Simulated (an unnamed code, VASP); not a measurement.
# Tl2PtC2: VASP beside the unnamed code, part 3 of 3

One calculation is typed for both programs; each brings its own data sets. How far apart do they land? The cell is generated by rule, not measured, and may not be a known phase. The cell is taken from a series of runs on this material, whose earlier steps may have relaxed, scaled, displaced or heated it; both programs get it as it stands.

VASP 6.6.1 and the unnamed code.

So far: The structure; the unnamed code: zone-centre phonons, PBEsol; VASP: zone-centre phonons, PBEsol.

### Step 3. VASP: zone-centre phonons, PBEsol (continued)

Level of this step: PBEsol; plane waves and PAW (Tl_d, Pt, C); invented cell (VASP).

Numbers of over 12 decimals in the logs are rounded to 6 here.

OUTCAR, selected parts (step 3):

```text
ion  position               nearest neighbor table
   1  0.333  0.667  0.797-   4 2.98   4 2.98   4 2.98   3 3.02   3 3.02   3 3.02   2 3.54   2 3.54
                             2 3.54
   2  0.667  0.333  0.203-   5 2.98   5 2.98   5 2.98   3 3.02   3 3.02   3 3.02   1 3.54   1 3.54
                             1 3.54
   3  0.000  0.000  0.000-   4 1.97   5 1.97   1 3.02   2 3.02   1 3.02   2 3.02   2 3.02   1 3.02

  LATTYP: Found a hexagonal cell.
 ALAT       =     4.9068469888
 C/A-ratio  =     1.0616846575

 Subroutine GETGRP returns: Found 12 space group operations
 (whereof 12 operations were pure point group operations)

The static configuration has the point symmetry D_3d.

 Found     72 irreducible k-points:

   k-points           NKPTS =     72   k-points in BZ     NKDIM =     72   number of bands    NBANDS=     28

   dimension x,y,z NGX =    40 NGY =   40 NGZ =   42
   dimension x,y,z NGXF=    80 NGYF=   80 NGZF=   84

   ENCUT  =  600.0 eV  44.10 Ry    6.64 a.u.   9.80  9.80 10.40*2*pi/ulx,y,z

   NELECT =      44.0000    total number of electrons

 k-points in reciprocal lattice and weights: Automatic mesh
   0.00000000  0.00000000  0.00000000       0.002
   0.10000000  0.00000000  0.00000000       0.010
   0.20000000  0.00000000  0.00000000       0.010
   0.30000000 -0.00000000  0.00000000       0.010
   0.40000000  0.00000000  0.00000000       0.010
   0.50000000  0.00000000  0.00000000       0.005
   0.10000000  0.10000000  0.00000000       0.010
   0.20000000  0.10000000  0.00000000       0.020
   0.30000000  0.10000000  0.00000000       0.020
[...]
0.40000000  0.20000000  0.50000000       0.010
   0.30000000  0.30000000  0.50000000       0.010

 average (electrostatic) potential at core
       1 -84.3356       2 -84.3356       3 -68.8869       4 -49.8327       5 -49.8327

 POSITION                                       TOTAL-FORCE (eV/Angst)
 -----------------------------------------------------------------------------------
      0.00000      2.83297      4.14995         0.000000     -0.000000      0.002213
      2.45342      1.41648      1.05957        -0.000000      0.000000     -0.002213
      0.00000      0.00000      0.00000         0.000000     -0.000000     -0.000000
      0.00000      0.00000      3.23949        -0.000000     -0.000000      0.086302
      0.00000      0.00000      1.97003         0.000000     -0.000000     -0.086302
 -----------------------------------------------------------------------------------
    total drift:                               -0.000000      0.000000     -0.000000

 Eigenvectors and eigenvalues of the dynamical matrix
 ----------------------------------------------------

   1 f  =   54.680734 THz   343.569182 2PiTHz 1823.952941 cm-1   226.141241 meV
             X         Y         Z           dx          dy          dz
      0.000002  2.832969  4.149953     0.000000    0.000000   -0.002151
      2.453424  1.416483  1.059571    -0.000000   -0.000000    0.002151
      0.000000  0.000000  0.000000    -0.000000   -0.000000   -0.000000
      0.000000  0.000000  3.239492    -0.000000   -0.000000   -0.707104
      0.000000  0.000000  1.970032     0.000000    0.000000    0.707104

   2 f  =   17.440174 THz   109.579843 2PiTHz  581.741574 cm-1    72.126730 meV
             X         Y         Z           dx          dy          dz
      0.000002  2.832969  4.149953     0.000000    0.000000    0.002087
      2.453424  1.416483  1.059571    -0.000000   -0.000000    0.002087
      0.000000  0.000000  0.000000    -0.000000   -0.000000    0.327108
      0.000000  0.000000  3.239492    -0.000000   -0.000000   -0.668203
      0.000000  0.000000  1.970032     0.000000    0.000000   -0.668203

   3 f  =   11.481868 THz    72.142706 2PiTHz  382.993901 cm-1    47.485170 meV
             X         Y         Z           dx          dy          dz
      0.000002  2.832969  4.149953     0.023479   -0.002355    0.000000
      2.453424  1.416483  1.059571    -0.023479    0.002355    0.000000
      0.000000  0.000000  0.000000    -0.000000    0.000000    0.000000
      0.000000  0.000000  3.239492    -0.703186    0.070521   -0.000000
      0.000000  0.000000  1.970032     0.703186   -0.070521   -0.000000

   4 f  =   11.481868 THz    72.142706 2PiTHz  382.993901 cm-1    47.485170 meV
             X         Y         Z           dx          dy          dz
      0.000002  2.832969  4.149953     0.002355    0.023479    0.000000
      2.453424  1.416483  1.059571    -0.002355   -0.023479   -0.000000
      0.000000  0.000000  0.000000     0.000000    0.000000   -0.000000
      0.000000  0.000000  3.239492    -0.070521   -0.703186    0.000000
      0.000000  0.000000  1.970032     0.070521    0.703186    0.000000

   5 f  =    7.323691 THz    46.016110 2PiTHz  244.292050 cm-1    30.288340 meV
             X         Y         Z           dx          dy          dz
      0.000002  2.832969  4.149953     0.035108   -0.003521   -0.000000
      2.453424  1.416483  1.059571     0.035108   -0.003521    0.000000
      0.000000  0.000000  0.000000     0.264071   -0.026483   -0.000000
      0.000000  0.000000  3.239492    -0.677438    0.067939   -0.000000
      0.000000  0.000000  1.970032    -0.677438    0.067939   -0.000000

   6 f  =    7.323691 THz    46.016110 2PiTHz  244.292050 cm-1    30.288340 meV
             X         Y         Z           dx          dy          dz
      0.000002  2.832969  4.149953     0.003521    0.035108    0.000000
      2.453424  1.416483  1.059571     0.003521    0.035108    0.000000
      0.000000  0.000000  0.000000     0.026483    0.264071    0.000000
      0.000000  0.000000  3.239492    -0.067939   -0.677438   -0.000000
      0.000000  0.000000  1.970032    -0.067939   -0.677438   -0.000000

   7 f  =    2.599707 THz    16.334442 2PiTHz   86.716895 cm-1    10.751520 meV
             X         Y         Z           dx          dy          dz
      0.000002  2.832969  4.149953     0.413983   -0.041514   -0.000000
      2.453424  1.416483  1.059571     0.413983   -0.041514    0.000000
      0.000000  0.000000  0.000000    -0.782872    0.078506   -0.000000
      0.000000  0.000000  3.239492    -0.131131    0.013150   -0.000000
      0.000000  0.000000  1.970032    -0.131131    0.013150   -0.000000

   8 f  =    2.599707 THz    16.334442 2PiTHz   86.716895 cm-1    10.751520 meV
             X         Y         Z           dx          dy          dz
      0.000002  2.832969  4.149953     0.041514    0.413983    0.000000
      2.453424  1.416483  1.059571     0.041514    0.413983   -0.000000
      0.000000  0.000000  0.000000    -0.078506   -0.782872    0.000000
      0.000000  0.000000  3.239492    -0.013150   -0.131131    0.000000
      0.000000  0.000000  1.970032    -0.013150   -0.131131    0.000000

   9 f  =    1.992679 THz    12.520374 2PiTHz   66.468632 cm-1     8.241056 meV
             X         Y         Z           dx          dy          dz
      0.000002  2.832969  4.149953    -0.703185    0.070522   -0.000000
      2.453424  1.416483  1.059571     0.703185   -0.070522    0.000000
      0.000000  0.000000  0.000000    -0.000000   -0.000000    0.000000
      0.000000  0.000000  3.239492    -0.023479    0.002355    0.000000
      0.000000  0.000000  1.970032     0.023479   -0.002355    0.000000

  10 f  =    1.992679 THz    12.520374 2PiTHz   66.468632 cm-1     8.241056 meV
             X         Y         Z           dx          dy          dz
      0.000002  2.832969  4.149953     0.070522    0.703185   -0.000000
      2.453424  1.416483  1.059571    -0.070522   -0.703185    0.000000
      0.000000  0.000000  0.000000     0.000000   -0.000000    0.000000
      0.000000  0.000000  3.239492     0.002355    0.023479    0.000000
      0.000000  0.000000  1.970032    -0.002355   -0.023479    0.000000

  11 f  =    1.382706 THz     8.687795 2PiTHz   46.122093 cm-1     5.718408 meV
             X         Y         Z           dx          dy          dz
      0.000002  2.832969  4.149953     0.000000    0.000000   -0.707104
      2.453424  1.416483  1.059571     0.000000    0.000000    0.707104
      0.000000  0.000000  0.000000     0.000000    0.000000    0.000000
      0.000000  0.000000  3.239492    -0.000000   -0.000000    0.002151
      0.000000  0.000000  1.970032     0.000000    0.000000   -0.002151

  12 f  =    0.418722 THz     2.630906 2PiTHz   13.967051 cm-1     1.731693 meV
             X         Y         Z           dx          dy          dz
      0.000002  2.832969  4.149953     0.000000   -0.000000   -0.349087
      2.453424  1.416483  1.059571     0.000000   -0.000000   -0.349087
      0.000000  0.000000  0.000000     0.000000   -0.000000    0.822275
      0.000000  0.000000  3.239492     0.000000   -0.000000    0.200176
      0.000000  0.000000  1.970032     0.000000   -0.000000    0.200176

  13 f/i=    0.001230 THz     0.007729 2PiTHz    0.041031 cm-1     0.005087 meV
             X         Y         Z           dx          dy          dz
      0.000002  2.832969  4.149953     0.009164    0.570583   -0.000000
      2.453424  1.416483  1.059571     0.009164    0.570583   -0.000000
      0.000000  0.000000  0.000000     0.008948    0.557165   -0.000000
      0.000000  0.000000  3.239492     0.002219    0.138164   -0.000000
      0.000000  0.000000  1.970032     0.002219    0.138164   -0.000000

  14 f/i=    0.001230 THz     0.007729 2PiTHz    0.041031 cm-1     0.005087 meV
             X         Y         Z           dx          dy          dz
      0.000002  2.832969  4.149953    -0.570583    0.009164   -0.000000
      2.453424  1.416483  1.059571    -0.570583    0.009164   -0.000000
      0.000000  0.000000  0.000000    -0.557165    0.008948   -0.000000
      0.000000  0.000000  3.239492    -0.138164    0.002219   -0.000000
      0.000000  0.000000  1.970032    -0.138164    0.002219   -0.000000

  15 f/i=    0.048687 THz     0.305910 2PiTHz    1.624027 cm-1     0.201354 meV
             X         Y         Z           dx          dy          dz
      0.000002  2.832969  4.149953     0.000000   -0.000000   -0.614926
      2.453424  1.416483  1.059571     0.000000   -0.000000   -0.614926
      0.000000  0.000000  0.000000     0.000000   -0.000000   -0.465687
      0.000000  0.000000  3.239492     0.000000   -0.000000   -0.115905
      0.000000  0.000000  1.970032     0.000000   -0.000000   -0.115905

 ELASTIC MODULI CONTR FROM IONIC RELAXATION (kBar)
 Direction    XX          YY          ZZ          XY          YZ          ZX
 --------------------------------------------------------------------------------
 XX         -78.4208    -10.0569    -17.3092      0.0000    -33.3897     -0.0001
 YY         -10.0569    -78.4208    -17.3092      0.0000     33.3897      0.0001
 ZZ         -17.3092    -17.3092   -803.0184      0.0000     -0.0000      0.0000
 XY           0.0000      0.0000      0.0000    -34.1819      0.0001    -32.9063
 YZ         -33.3897     33.3897     -0.0000      0.0001    -36.6231      0.0000
 ZX          -0.0001      0.0001      0.0000    -32.9063      0.0000    -35.9370
 --------------------------------------------------------------------------------
```

### Step 4. Differences

Known differences besides the potentials themselves: the data sets hold 52 valence electrons in the unnamed code (on its default PAW (the set named soft_2) files) and 44 in VASP; the cutoff is 420 eV in the unnamed code and 600 eV in VASP; the unnamed code makes its cores anew for this functional, VASP keeps those of its PBE data sets. Total energies have different zeros and are not compared.

Both answers:

| quantity | unnamed code | VASP | difference |
| --- | --- | --- | --- |
| optical mode 1 (cm⁻¹) | 11.5 | 14.0 | -2.5 |
| optical mode 2 (cm⁻¹) | 46.1 | 46.1 | 0.0 |
| optical mode 3 to 4 (cm⁻¹) | 66.3 | 66.5 | -0.19 % |
| optical mode 5 to 6 (cm⁻¹) | 86.5 | 86.7 | -0.31 % |
| optical mode 7 to 8 (cm⁻¹) | 244.0 | 244.3 | -0.12 % |
| optical mode 9 to 10 (cm⁻¹) | 385.9 | 383.0 | +0.77 % |
| optical mode 11 (cm⁻¹) | 575.4 | 581.7 | -1.09 % |
| optical mode 12 (cm⁻¹) | 1816.5 | 1824.0 | -0.41 % |

Modes are paired by rising frequency, not by their patterns, so a pair may set unlike modes beside each other; they are those without the splitting of longitudinal modes.

### Step 5. Outcome

```
r.m.s. difference of the optical zone-centre modes, each program's sorted by frequency (zone-centre phonons, PBEsol) : 3.2 cm⁻¹
difference in optical mode 11 (zone-centre phonons, PBEsol)                                                          : -1.1 %
```

The r.m.s. difference of the optical zone-centre modes, each program's sorted by frequency is 3.2 cm⁻¹ (zone-centre phonons, PBEsol). The data sets hold unlike numbers of valence electrons (52 in the unnamed code and 44 in VASP), so part of the differences may come from the potentials. Among the rows given in per cent, the largest difference of the zone-centre phonons, PBEsol pair is in optical mode 11, -1.1 %. Such differences can come from data sets, numerical settings and the points named under the comparisons, not from the functional's error against experiment.

What the underlying runs cost (DFPT phonons, PBEsol, Tl2PtC2, 5 atoms, k-mesh 10×10×6), on shared hosts:

| program | cutoff | hardware | wall time |
| --- | --- | --- | --- |
| VASP | 600 eV | 2 MPI ranks of Intel Xeon Platinum 8488C (Sapphire Rapids) | not given |
| unnamed code | 420 eV | 8 threads of Arm Neoverse V2 | 50 s |

[Lines on the potential files, build, host, timing and source positions are cut from VASP's logs without a mark.]

[Logs are printed without paths, hosts, clocks, repeated set-up lines and the standing remarks that a program may print on its own settings, such as how far it seeks lower states.]

[Hosts, paths, dates, database ids (printed as entryN), source tags and the programs' standing remarks are cut or masked in the printed files.]

[VASP runs that did not converge can be left out without a line of their own.]
